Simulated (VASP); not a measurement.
Here is the system:

```
PbO
1.0
    4.05666     0.00000     0.00000
    0.00000     4.05666     0.00000
    0.00000     0.00000     5.45208
Pb O
2 2
Direct
  0.50000   0.00000   0.78147
  0.00000   0.50000   0.21853
  0.50000   0.50000   0.00000
  0.00000   0.00000   0.00000
```

Method: PBE GGA, VASP's PBE PAW potentials (set 64) (plane waves; VASP). Run with 600 eV cut-off, 8×8×6 Γ-centred mesh, Gaussian smearing of 0.050 eV, potentials Pb_d O.

Without a dispersion term in the relaxation, distances and binding between the weakly bound layers, chains or molecules are unreliable, and so is what depends on them. Unless said otherwise, spin-orbit coupling is left out, though it shifts the bands of the heavy elements here.

Each row applies one change to this cell, which was relaxed at other settings and keeps the small stress of the first row; at a fixed cut-off the stress holds a Pulay part, so it need not integrate to ΔE exactly. Stress is in GPa, positive when the cell is compressed; gaps are those on the k-mesh, and 0.00 means metallic.

```
change                                            ΔE (meV/atom)    σxx    σyy    σzz  largest shear component, with its sign (GPa)  largest force (eV/Å)  gap (eV)
------------------------------------------------  -------------  -----  -----  -----  --------------------------------------------  --------------------  --------
none                                                        0.0   0.04   0.04   0.07                                          0.00                 0.014      1.68
isotropic strain of +0.5 % with the ions relaxed           -0.1  -0.47  -0.47   0.01                                          0.00                 0.002      1.75
isotropic strain of -1.0 % with the ions relaxed            2.9   1.31   1.31   0.40                                          0.00                 0.001      1.54
isotropic strain of +1.5 % with the ions relaxed            2.1  -1.44  -1.44  -0.14                                          0.00                 0.002      1.67
isotropic strain of -1.5 % with the ions relaxed            5.8   1.99   1.99   0.57                                          0.00                 0.002      1.46
isotropic strain of +2.0 % with the ions relaxed            4.4  -1.87  -1.87  -0.19                                          0.00                 0.004      1.62
isotropic strain of -2.0 % with the ions relaxed            9.7   2.71   2.71   0.76                                          0.00                 0.000      1.38
isotropic strain of +2.5 % with the ions relaxed            7.3  -2.29  -2.29  -0.28                                          0.00                 0.003      1.58
isotropic strain of -2.5 % with the ions relaxed            ___    ___    ___    ___                                           ___                   ___       ___
isotropic strain of +3.0 % with the ions relaxed           10.8  -2.64  -2.64  -0.29                                          0.00                 0.004      1.54
isotropic strain of -3.0 % with the ions relaxed            ___    ___    ___    ___                                           ___                   ___       ___
```

**Question.** What belongs in the gaps?

**Answer.** 
- isotropic strain of -3.0 % with the ions relaxed, ΔE (meV/atom): 21.0
- isotropic strain of -3.0 % with the ions relaxed, σxx: 4.34
- isotropic strain of -3.0 % with the ions relaxed, σyy: 4.34
- isotropic strain of -3.0 % with the ions relaxed, σzz: 1.24
- isotropic strain of -3.0 % with the ions relaxed, largest shear component, with its sign (GPa): 0.00
- isotropic strain of -3.0 % with the ions relaxed, largest force (eV/Å): 0.001
- isotropic strain of -3.0 % with the ions relaxed, gap (eV): 1.22
- isotropic strain of -2.5 % with the ions relaxed, ΔE (meV/atom): 14.8
- isotropic strain of -2.5 % with the ions relaxed, σxx: 3.50
- isotropic strain of -2.5 % with the ions relaxed, σyy: 3.50
- isotropic strain of -2.5 % with the ions relaxed, σzz: 0.99
- isotropic strain of -2.5 % with the ions relaxed, largest shear component, with its sign (GPa): 0.00
- isotropic strain of -2.5 % with the ions relaxed, largest force (eV/Å): 0.001
- isotropic strain of -2.5 % with the ions relaxed, gap (eV): 1.30

Failed runs are left out, and for metals the shear rows, which the mesh's noise covers.

The compound is PbO in the litharge structure.
